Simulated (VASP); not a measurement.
# NaCaSc (P1) in VASP: single point with r2SCAN

Aim: the single point of NaCaSc with r2SCAN.

All numbers are computed with VASP 6.6.1; they aren't measurements. Logs are shortened: lines on timing, memory, paths and dates and some standing lists are left out, and cuts for length are marked.

## 1. The crystal as given

The typed cell holds 6 atoms: a = 4.354 Å, b = 4.289 Å, c = 8.795 Å, α = 75.86°, β = 77.40°, γ = 90.65°.

The cell was built by a generator and needn't be a form met in nature.

## 2. Single point, r2SCAN

POSCAR reads:

```
NaCaSc
1.0
   -0.0245514400      4.3534069400      0.0625168200
    4.2884725500     -0.0245514400     -0.0074730600
    2.1456892600      2.0495822500     -8.2788410600
Sc Ca Na
2 2 2
Direct
    0.4870680000      0.0045060000      0.0026390000
    0.9908110000      0.4482850000      0.0118870000
    0.3063680000      0.3471620000      0.3606270000
    0.6685960000      0.6347100000      0.6551600000
    0.1208020000      0.1572700000      0.7407500000
    0.8938010000      0.8765410000      0.2603520000
```

INCAR.step1 reads:

```
SYSTEM = NaCaSc
PREC = Accurate ; ENCUT = 520
ISMEAR = -5 ; SIGMA = 0.1
LREAL = .False. ; LASPH = .True.
NELM = 100 ; LMAXMIX = 4
GGA = PE ; ALGO = Normal
EDIFF = 1E-4 ; LWAVE = .True.
LCHARG = .False.
```

INCAR.step2 reads:

```
SYSTEM = NaCaSc
PREC = Accurate ; ENCUT = 520
EDIFF = 1E-6 ; ISMEAR = -1
SIGMA = 0.1 ; LREAL = .False.
LASPH = .True. ; NELM = 100
ALGO = Normal ; ISIF = 2
LWAVE = .False. ; LCHARG = .False.
LMAXMIX = 4 ; METAGGA = R2SCAN
LMIXTAU = .True. ; LORBIT = 11
ISTART = 1
```

KPOINTS reads:

```
Automatic mesh
0
Gamma
  4 4 2
  0.5 0 0.5
```

Potentials or basis: VASP PAW PBE potentials, release 64 (Sc_sv, Ca_sv, Na_pv).

Run with:

```
cat potpaw_PBE.64/Sc_sv/POTCAR potpaw_PBE.64/Ca_sv/POTCAR potpaw_PBE.64/Na_pv/POTCAR > POTCAR
cp INCAR.step1 INCAR
mpirun -np 1 vasp_std > vasp.out
cp INCAR.step2 INCAR
mpirun -np 1 vasp_std > vasp.out
```

OUTCAR:

```text
SYSTEM = NaCaSc
   PREC = Accurate
   ENCUT = 520
   EDIFF = 1E-6
   ISMEAR = -1
   LREAL = .False.
   LASPH = .True.
   NELM = 100
   ISIF = 2
   METAGGA = R2SCAN
   LORBIT = 11
   ISTART = 1

 ion  position               nearest neighbor table
   1  0.487  0.005  0.003-   2 2.90   2 2.92   6 2.99   5 3.03   2 3.17   2 3.26
   2  0.991  0.448  0.012-   6 2.81   1 2.90   5 2.91   1 2.92   1 3.17   1 3.26
   3  0.306  0.347  0.361-
   4  0.669  0.635  0.655-   5 2.94   5 2.97
   5  0.121  0.157  0.741-   2 2.91   4 2.94   4 2.97   1 3.03
   6  0.894  0.877  0.260-   2 2.81   1 2.99

  LATTYP: Found a triclinic cell.
 ALAT       =    10.6797701536
 B/A-ratio  =     0.4015582056
 C/A-ratio  =     0.4076796561
 COS(alpha) =     0.0113880422
 COS(beta)  =     0.1887720155
 COS(gamma) =     0.6019563131

  Lattice vectors:

 A1 = (  -6.4312558400,   2.0986851300,  -8.2638949400)
 A2 = (  -4.2884725500,   0.0245514400,   0.0074730600)
 A3 = (  -0.0245514400,   4.3534069400,   0.0625168200)

Analysis of symmetry for initial positions (statically):
=====================================================================
 Subroutine PRICEL returns:
 Original cell was already a primitive cell.

 Routine SETGRP: Setting up the symmetry group for a
 triclinic supercell.

 Subroutine GETGRP returns: Found  1 space group operations
 (whereof  1 operations were pure point group operations)
 out of a pool of  2 trial point group operations.

The static configuration has the point symmetry C_1 .

Analysis of symmetry for dynamics (positions and initial velocities):
=====================================================================
 Subroutine PRICEL returns:
 Original cell was already a primitive cell.

 Routine SETGRP: Setting up the symmetry group for a
 triclinic supercell.

 Subroutine GETGRP returns: Found  1 space group operations
 (whereof  1 operations were pure point group operations)
 out of a pool of  2 trial point group operations.

The dynamic configuration has the point symmetry C_1 .

 Subroutine INISYM returns: Found  1 space group operations
 (whereof  1 operations are pure point group operations),
 and found     1 'primitive' translations

----------------------------------------------------------------------------------------

                                     Primitive cell

  volume of cell :     155.0392

  direct lattice vectors                    reciprocal lattice vectors
    -0.024551440  4.353406940  0.062516820     0.001409799  0.228894092  0.057032410
     4.288472550 -0.024551440 -0.007473060     0.233291366  0.000445796  0.060574236
     2.145689260  2.049582250 -8.278841060    -0.000199939  0.001728068 -0.120413858

  length of vectors
     4.353925024  4.288549339  8.794542575     0.235896563  0.241027588  0.120426423

  position of ions in fractional coordinates (direct lattice)
     0.487068000  0.004506000  0.002639000
     0.990811000  0.448285000  0.011887000
     0.306368000  0.347162000  0.360627000
     0.668596000  0.634710000  0.655160000
     0.120802000  0.157270000  0.740750000
     0.893801000  0.876541000  0.260352000

  ion indices of the primitive-cell ions
   primitive index   ion index
                 1           1
                 2           2
                 3           3
                 4           4
                 5           5
                 6           6

----------------------------------------------------------------------------------------

 KPOINTS: Automatic mesh

Automatic generation of k-mesh.
 Grid dimensions read from file:
 generate k-points for:    4    4    2

 Generating k-lattice:

  Cartesian coordinates                     Fractional coordinates (reciprocal lattice)
     0.000352450  0.057223523  0.014258103     0.250000000  0.000000000 -0.000000000
     0.058322842  0.000111449  0.015143559    -0.000000000  0.250000000  0.000000000
    -0.000099970  0.000864034 -0.060206929     0.000000000 -0.000000000  0.500000000

  Length of vectors
     0.058974141  0.060256897  0.060213211

  Shift w.r.t. Gamma in fractional coordinates (k-lattice)
     0.500000000  0.000000000  0.500000000

 Subroutine IBZKPT returns following result:
 ===========================================

 Found     16 irreducible k-points:

 Following reciprocal coordinates:
            Coordinates               Weight
  0.125000  0.000000  0.250000      2.000000
  0.375000 -0.000000  0.250000      2.000000
 -0.375000 -0.000000  0.250000      2.000000
 -0.125000  0.000000  0.250000      2.000000
  0.125000  0.250000  0.250000      2.000000
  0.375000  0.250000  0.250000      2.000000
[... 8 lines left out ...]
 -0.375000 -0.250000  0.250000      2.000000
 -0.125000 -0.250000  0.250000      2.000000
   k-points           NKPTS =     16   k-points in BZ     NKDIM =     16   number of bands    NBANDS=     33
   number of dos      NEDOS =    301   number of ions     NIONS =      6
   total plane-waves  NPLWV =  71680
   dimension x,y,z NGX =    32 NGY =   32 NGZ =   70
   dimension x,y,z NGXF=    64 NGYF=   64 NGZF=  140
   ions per type =               2   2   2
   NGX,Y,Z   is equivalent  to a cutoff of  12.22, 12.40, 13.23 a.u.
   NGXF,Y,Z  is equivalent  to a cutoff of  24.44, 24.81, 26.46 a.u.
 SYSTEM =  NaCaSc
   PREC   = accura    normal or accurate (medium, high low for compatibility)
   ISTART =      1    job   : 0-new  1-cont  2-samecut
   ICHARG =      0    charge: 1-file 2-atom 10-const
   ISPIN  =      1    spin polarized calculation?
   LNONCOLLINEAR =      F non collinear calculations
   LSORBIT =      F    spin-orbit coupling
   LASPH  =      T    aspherical Exc in radial PAW
   ENCUT  =  520.0 eV  38.22 Ry    6.18 a.u.   8.10  7.97 16.35*2*pi/ulx,y,z
   NELM   =    100;   NELMIN=  2; NELMDL=  0     # of ELM steps
   EDIFF  = 0.1E-05   stopping-criterion for ELM
   LREAL  =      F    real-space projection
   EDIFFG = 0.1E-04   stopping-criterion for IOM
   NSW    =      0    number of steps for IOM
   IBRION =     -1    ionic relax: 0-MD 1-quasi-New 2-CG
   NFREE  =      0    steps in history (QN), initial steepest desc. (CG)
   ISIF   =      2    stress and relaxation
   ISYM   =      2    0-nonsym 1-usesym 2-fastsym
   POTIM  = 0.5000    time-step for ionic-motion
   TEBEG  =    0.0;   TEEND  =   0.0 temperature during run
   PSTRESS=    0.0 pullay stress
   NELECT =      56.0000    total number of electrons
   NUPDOWN=      -1.0000    fix difference up-down
   EMIN   =  10.00;   EMAX   =-10.00  energy-range for DOS
   EFERMI =   0.00;   METHOD = LEGACY
   ISMEAR =    -1;   SIGMA  =   0.10  broadening in eV -4-tet -1-fermi 0-gaus
   EFERMI_NEDOS =   21; number of points for ismear=-14 and -15
   IALGO  =     38    algorithm
   IMIX   =      4    mixing-type and parameters
     AMIX     =   0.40;   BMIX     =  1.00
     AMIX_MAG =   1.60;   BMIX_MAG =  1.00
  volume/ion in A,a.u.               =      25.84       174.38
  Fermi-wavevector in a.u.,A,eV,Ry     =   1.165889  2.203210 18.494346  1.359296
  Thomas-Fermi vector in A             =   2.302409
   LORBIT       =     11    0 simple, 1 ext, 2 COOP (PROOUT), +10 PAW based schemes
   METAGGA = R2SCAN    functional components
   LHFCALC =     F    Hartree Fock is set to
   AEXX    =    0.0000 exact exchange contribution
   IVDW    =     0    specifies the selected vdW correction
   LEPSILON=     F    determine dielectric tensor
   LRPA    =     F    only Hartree local field effects (RPA)
 non-spin polarized calculation
  energy-cutoff  :      520.00
  volume of cell :      155.04
 maximum number of plane-waves:      4202
   NGX = 17   NGY = 15   NGZ = 33

 number of electron      56.0000012 magnetization

 Free energy of the ion-electron system (eV)
  ---------------------------------------------------
  ext. energy  EPLUGINS =         0.00000000
  ---------------------------------------------------
  free energy    TOTEN  =       -40.43886558 eV

  energy without entropy =      -40.16599083  energy(sigma->0) =      -40.30242820

 E-fermi :   3.2299     XC(G=0):  -9.5163

 val. band max:        3.2043278289   @ k =   0.3750   0.5000   0.2500
 cond. band min:       3.2337865962   @ k =  -0.1250   0.0000   0.2500
 fundamental gap:      0.0294587673
 Fermi energy:         3.2298500043

 k-point     1 :       0.1250    0.0000    0.2500
  band No.  band energies     occupation
      1     -48.6137      2.00000
      2     -48.5184      2.00000
      3     -40.0779      2.00000
      4     -40.0616      2.00000
      5     -26.4578      2.00000
      6     -26.4105      2.00000
[... 25 lines left out ...]
     32       4.1856      0.00014
     33       4.5855      0.00000

 k-point     2 :       0.3750   -0.0000    0.2500
  band No.  band energies     occupation
      1     -48.5859      2.00000
      2     -48.5459      2.00000
      3     -40.0755      2.00000
      4     -40.0624      2.00000
      5     -26.4060      2.00000
      6     -26.3551      2.00000
[... 25 lines left out ...]
     32       4.1729      0.00016
     33       4.6180      0.00000
[... 466 lines left out ...]
     32       3.9027      0.00239
     33       4.4156      0.00001

 k-point    16 :      -0.1250   -0.2500    0.2500
  band No.  band energies     occupation
      1     -48.6034      2.00000
      2     -48.5283      2.00000
      3     -40.0764      2.00000
      4     -40.0616      2.00000
      5     -26.4533      2.00000
      6     -26.3488      2.00000
[... 25 lines left out ...]
     32       4.2625      0.00007
     33       4.6946      0.00000

------------------------ aborting loop because EDIFF is reached ----------------------------------------

  FORCE on cell =-STRESS in cart. coord.  units (eV):
  Direction    XX          YY          ZZ          XY          YZ          ZX
  --------------------------------------------------------------------------------------
  -------------------------------------------------------------------------------------
  Total        8.4779608      9.2653607      9.5587051      0.1221588     -0.3990051      0.4956427
  in kB       87.6113916     95.7483956     98.7798222      1.2623909     -4.1233258      5.1219797
  external PRESSURE =      94.0465364 kB  Pullay stress =       0.0000000 kB

 VOLUME and BASIS-vectors are now :
 -----------------------------------------------------------------------------
  energy-cutoff  :      520.00
  volume of cell :      155.04
      direct lattice vectors                 reciprocal lattice vectors
    -0.024551440  4.353406940  0.062516820     0.001409799  0.228894092  0.057032410
     4.288472550 -0.024551440 -0.007473060     0.233291366  0.000445796  0.060574236
     2.145689260  2.049582250 -8.278841060    -0.000199939  0.001728068 -0.120413858

 POSITION                                       TOTAL-FORCE (eV/Angst)
 -----------------------------------------------------------------------------------
      0.01303      2.12570      0.00857        -0.961155      0.363052      0.038217
      1.92364      4.32676     -0.03982         1.571922     -0.226984      0.234127
      2.25507      2.06436     -2.96901        -0.429007      0.460211      0.146230
      4.11129      4.23789     -5.38691         0.944186     -0.116188      0.061570
      2.26090      2.04027     -6.12617        -0.940710     -0.043316      0.452908
      4.29571      4.40317     -2.10609        -0.185236     -0.436775     -0.933052
 -----------------------------------------------------------------------------------
    total drift:                               -0.012650     -0.005979     -0.006200

  FREE ENERGIE OF THE ION-ELECTRON SYSTEM (eV)
  ---------------------------------------------------
  free  energy   TOTEN  =       -40.4388655807 eV

  energy  without entropy=      -40.1659908289  energy(sigma->0) =      -40.30242820

 total charge

# of ion       s       p       d       tot
------------------------------------------
    1        2.283   6.095   1.026   9.404
    2        2.281   6.093   1.041   9.415
    3        2.078   5.851   0.197   8.126
    4        2.079   5.852   0.199   8.130
    5        0.182   6.009   0.000   6.191
    6        0.187   6.010   0.000   6.197
--------------------------------------------------
tot          9.091  35.910   2.463  47.464
```

It took 3.5 min on 1 thread of AMD EPYC 9R45 (Zen 5), shared host; peak memory 0.28 GiB.

What came out:

- Free energy: -40.4389 eV
- Pressure: 9.4 GPa
- Largest force: 1.605 eV/Å
- Band gap on the k mesh: none (metal or under the smearing width)
- Valence electrons inside the program's atomic spheres: Sc 9.40, 9.41; Ca 8.13; Na 6.19, 6.20

Forces in eV/Å, atoms in the order of the input:
```
Sc  -0.961  0.363  0.038
Sc   1.572 -0.227  0.234
Ca  -0.429  0.460  0.146
Ca   0.944 -0.116  0.062
Na  -0.941 -0.043  0.453
Na  -0.185 -0.437 -0.933
```

Caveat: the k mesh is coarse (spacing up to 0.38 Å⁻¹), so the values aren't converged; the PAW data sets were made with another functional, which shifts forces and pressure a little; tetrahedron occupations give inexact forces and stress in metals.
